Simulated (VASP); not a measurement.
# LaP (Pm-3m) in VASP: further runs, part 2 of 2

VASP 6.6.1. Earlier steps stand in the parts before.

## Step 3: Single point, PBEsol

This run uses another cell than the first one, of 23.11 Å³/atom.

Input file INCAR:

```
SYSTEM = LaP
ALGO = Normal
EDIFF = 1E-6
ENCUT = 500
GGA = PS
GGA_COMPAT = .FALSE.
ISIF = 2
ISMEAR = 0
LASPH = .TRUE.
LCHARG = .FALSE.
LMAXMIX = 6
LREAL = .FALSE.
LWAVE = .FALSE.
NBANDS = 15
NELM = 200
PREC = Accurate
SIGMA = 0.1
```

Input file KPOINTS:

```
k-points
0
G
  12 12 12
  0 0 0
```

Input file POSCAR:

```
LaP
1.0
    3.5886055089      0.0000000000      0.0000000000
    0.0000000000      3.5886055089      0.0000000000
    0.0000000000      0.0000000000      3.5886055089
La P
1 1
Direct
    0.0000000000      0.0000000000      0.0000000000
    0.5000000000      0.5000000000      0.5000000000
```

Potentials or basis: VASP PAW PBE potentials, release 64 (La, P).

On the command line:

```console
$ cat potpaw_PBE.64/La/POTCAR potpaw_PBE.64/P/POTCAR > POTCAR
$ mpirun -np 1 vasp_std > vasp.out
```

OUTCAR:

```text
SYSTEM = LaP
   EDIFF = 1E-6
   ENCUT = 500
   GGA = PS
   ISIF = 2
   ISMEAR = 0
   LASPH = .TRUE.
   LREAL = .FALSE.
   NELM = 200
   PREC = Accurate

 ion  position               nearest neighbor table
   1  0.000  0.000  0.000-   2 3.11   2 3.11   2 3.11   2 3.11   2 3.11   2 3.11   2 3.11   2 3.11

   2  0.500  0.500  0.500-   1 3.11   1 3.11   1 3.11   1 3.11   1 3.11   1 3.11   1 3.11   1 3.11

  LATTYP: Found a simple cubic cell.
 ALAT       =     3.5886055089

  Lattice vectors:

 A1 = (   3.5886055089,   0.0000000000,   0.0000000000)
 A2 = (   0.0000000000,   3.5886055089,   0.0000000000)
 A3 = (   0.0000000000,   0.0000000000,   3.5886055089)

Analysis of symmetry for initial positions (statically):
=====================================================================
 Subroutine PRICEL returns:
 Original cell was already a primitive cell.

 Routine SETGRP: Setting up the symmetry group for a
 simple cubic supercell.

 Subroutine GETGRP returns: Found 48 space group operations
 (whereof 48 operations were pure point group operations)
 out of a pool of 48 trial point group operations.

[... 177 lines left out ...]
      6       7.8898      2.00000
      7       7.8898      2.00000
      8       9.0964      0.00004
      9       9.0964      0.00004
     10       9.0964      0.00004
     11      11.3681      0.00000
     12      11.3681      0.00000
     13      11.3681      0.00000
     14      11.7177      0.00000
[... 401 lines left out ...]
      2      -7.8506      2.00000
      3      -7.5785      2.00000
      4      -6.5883      2.00000
      5      -0.1345      2.00000
      6       6.1880      2.00000
      7       7.1703      2.00000
      8       8.6964      1.87942
      9       9.6155      0.00000
     10      11.0912      0.00000
     11      11.2280      0.00000
     12      11.2532      0.00000
     13      11.4193      0.00000
     14      11.5905      0.00000
     15      11.7121      0.00000

 [... further k-points ...]

------------------------ aborting loop because EDIFF is reached ----------------------------------------

  FORCE on cell =-STRESS in cart. coord.  units (eV):
  Direction    XX          YY          ZZ          XY          YZ          ZX
  --------------------------------------------------------------------------------------
  -------------------------------------------------------------------------------------
  Total       -0.0071830     -0.0071830     -0.0071830     -0.0000000     -0.0000000     -0.0000000
  in kB       -0.2490236     -0.2490236     -0.2490236     -0.0000000     -0.0000000     -0.0000000
  external PRESSURE =      -0.2490236 kB  Pullay stress =       0.0000000 kB

 VOLUME and BASIS-vectors are now :
 -----------------------------------------------------------------------------
  energy-cutoff  :      500.00
  volume of cell :       46.21
      direct lattice vectors                 reciprocal lattice vectors
     3.588605509  0.000000000  0.000000000     0.278659774  0.000000000  0.000000000
     0.000000000  3.588605509  0.000000000     0.000000000  0.278659774  0.000000000
     0.000000000  0.000000000  3.588605509     0.000000000  0.000000000  0.278659774

 POSITION                                       TOTAL-FORCE (eV/Angst)
 -----------------------------------------------------------------------------------
      0.00000      0.00000      0.00000         0.000000      0.000000      0.000000
      1.79430      1.79430      1.79430         0.000000      0.000000      0.000000
 -----------------------------------------------------------------------------------
    total drift:                               -0.000000      0.000000      0.000000

  FREE ENERGIE OF THE ION-ELECTRON SYSTEM (eV)
  ---------------------------------------------------
  free  energy   TOTEN  =       -13.5737931438 eV

  energy  without entropy=      -13.5697073892  energy(sigma->0) =      -13.57175027
```

OSZICAR:

```text
N       E                     dE             d eps       ncg     rms          rms(c)
DAV:   1     0.117101371080E+03    0.11710E+03   -0.56132E+03  2576   0.141E+03
DAV:   2    -0.228971685223E+01   -0.11939E+03   -0.10786E+03  3022   0.206E+02
DAV:   3    -0.132854274521E+02   -0.10996E+02   -0.10483E+02  3679   0.902E+01
DAV:   4    -0.137925256234E+02   -0.50710E+00   -0.50147E+00  4406   0.149E+01
DAV:   5    -0.138161324579E+02   -0.23607E-01   -0.23594E-01  3507   0.293E+00    0.410E+00
DAV:   6    -0.135983082510E+02    0.21782E+00   -0.83508E-01  4402   0.492E+00    0.259E+00
DAV:   7    -0.135784698098E+02    0.19838E-01   -0.32736E-02  4185   0.179E+00    0.132E+00
DAV:   8    -0.135733111027E+02    0.51587E-02   -0.12760E-02  3743   0.111E+00    0.218E-01
DAV:   9    -0.135736513594E+02   -0.34026E-03   -0.33869E-03  4665   0.577E-01    0.842E-02
DAV:  10    -0.135736908944E+02   -0.39535E-04   -0.55852E-04  4603   0.189E-01    0.489E-02
DAV:  11    -0.135737762135E+02   -0.85319E-04   -0.39445E-04  3355   0.135E-01    0.160E-02
DAV:  12    -0.135737861269E+02   -0.99134E-05   -0.73814E-05  4841   0.567E-02    0.150E-02
DAV:  13    -0.135737933436E+02   -0.72167E-05   -0.57878E-05  3340   0.477E-02    0.966E-03
DAV:  14    -0.135737931438E+02    0.19986E-06   -0.36315E-06  3578   0.208E-02
   1 F= -.13573793E+02 E0= -.13571750E+02  d E =-.408575E-02
```

stdout:

```text
POSCAR found type information on POSCAR LaP
 POSCAR found :  2 types and       2 ions
 scaLAPACK will be used
 -----------------------------------------------------------------------------
|                                                                             |
|                                                                             |
|     You enforced a specific xc type in the INCAR file but a different       |
|     I HOPE YOU KNOW WHAT YOU ARE DOING!                                     |
|                                                                             |
 -----------------------------------------------------------------------------

 LDA part: xc-table for (Slater+PW92), standard interpolation
 POSCAR, INCAR and KPOINTS ok, starting setup
 FFT: planning ... GRIDC
 FFT: planning ... GRID_SOFT
 FFT: planning ... GRID
 WAVECAR not read
 entering main loop
```

It took 1.8 min on 1 thread of Intel Xeon (Emerald Rapids), shared host; peak memory 0.21 GiB.

Results:

* Free energy: -13.5738 eV
* Pressure: 0.0 GPa
* Band gap on the k mesh: zero (bands 8 and 9 overlap by 0.61 eV)

Caveat: the PAW data sets were made with another functional, which shifts forces and pressure a little; spin-orbit coupling is left out, which moves the levels of the heavy elements.

## Step 4: Relaxation of cell and atoms, PBEsol, target pressure 40 GPa, at which the enthalpy is minimised

This run uses another cell than the first one, of 17.27 Å³/atom.

Input file INCAR:

```
  ALGO = Normal
  EDIFF = 1E-7
  EDIFFG = -0.004
  ENCUT = 500
  GGA = PS
  GGA_COMPAT = F
  IBRION = 2
  ISIF = 3
  ISMEAR = 0
  LASPH = T
  LCHARG = F
  LMAXMIX = 6
  LREAL = F
  LWAVE = F
  NELM = 200
  NELMIN = 4
  NSW = 70
  PREC = Accurate
  PSTRESS = 400.0
  SIGMA = 0.1
```

Input file KPOINTS:

```
k-points
0
Gamma
  12 12 12
```

Input file POSCAR:

```
LaP
1.0
    3.2566834958      0.0000000000      0.0000000000
    0.0000000000      3.2566834958      0.0000000000
    0.0000000000      0.0000000000      3.2566834958
La P
1 1
Direct
    0.0000000000      0.0000000000      0.0000000000
    0.5000000000      0.5000000000      0.5000000000
```

On the command line:

```console
$ cat potpaw_PBE.64/La/POTCAR potpaw_PBE.64/P/POTCAR > POTCAR
$ mpirun -np 1 vasp_std > vasp.out
```

Run time: 14 s. Hardware: 1 thread of Intel Xeon 8481C, shared host; peak memory 0.18 GiB.

Results (log left out):

* Free energy: -12.4052 eV
* Pressure after relaxing: 40.0 GPa
* Band gap on the k mesh: zero (bands 8 and 9 overlap by 1.58 eV)

Final structure:
```xyz
2
Lattice="3.2567 0.0000 0.0000 0.0000 3.2567 0.0000 0.0000 0.0000 3.2567" Properties=species:S:1:pos:R:3 pbc="T T T"
La    0.0000    0.0000    0.0000
P     1.6283    1.6283    1.6283
```

Levels at points of the mesh, in eV from the Fermi level:
```csv
k point,band 4,band 5,band 6,band 7,band 8,band 9,band 10,band 11,band 12
"(0.00, 0.00, 0.00)",-14.69,-10.90,-1.80,-1.80,0.84,0.84,0.84,3.49,3.49
"(0.50, 0.00, 0.00)",-14.30,-7.56,-4.78,-1.27,-1.27,-0.05,1.67,3.37,3.49
"(0.50, 0.50, 0.00)",-13.98,-10.28,-1.42,-1.42,0.21,0.39,2.54,2.54,3.62
"(0.50, 0.50, 0.50)",-16.28,-8.19,-5.62,-5.62,-5.62,3.74,3.74,3.74,4.25
```

Caveat: the relaxation stopped at its first step, so nothing moved; the cell is relaxed towards a set pressure, so the run minimises the enthalpy, not the energy; the PAW data sets were made with another functional, which shifts forces and pressure a little; spin-orbit coupling is left out, which moves the levels of the heavy elements.

## Step 5: Summary

| task | cell | gap on the mesh (eV) | pressure (GPa) |
| --- | --- | --- | --- |
| single point | a = 3.525 Å, 2 atoms | none | 4.8 |
| single point | a = 3.589 Å, 2 atoms | none | 0.0 |
| relaxation of cell and atoms | relaxed to 40 GPa from a = 3.257 Å, 2 atoms | none | 40.0 |

Alike in all rows: level PBEsol; potentials or basis VASP PAW PBE potentials, release 64 (La, P); no spin polarisation; k mesh 12 × 12 × 12; cutoff (eV) 500; smearing gaussian 0.1 eV.

Caveats: the PAW data sets were made with another functional, which shifts forces and pressure a little; spin-orbit coupling is left out, which moves the levels of the heavy elements; the cell stands under pressure (at least some runs); the relaxation stopped at its first step, so nothing moved (at least some runs); the cell is relaxed towards a set pressure, so the run minimises the enthalpy, not the energy (at least some runs).

Absolute energies hang on the potentials; compare differences alone.
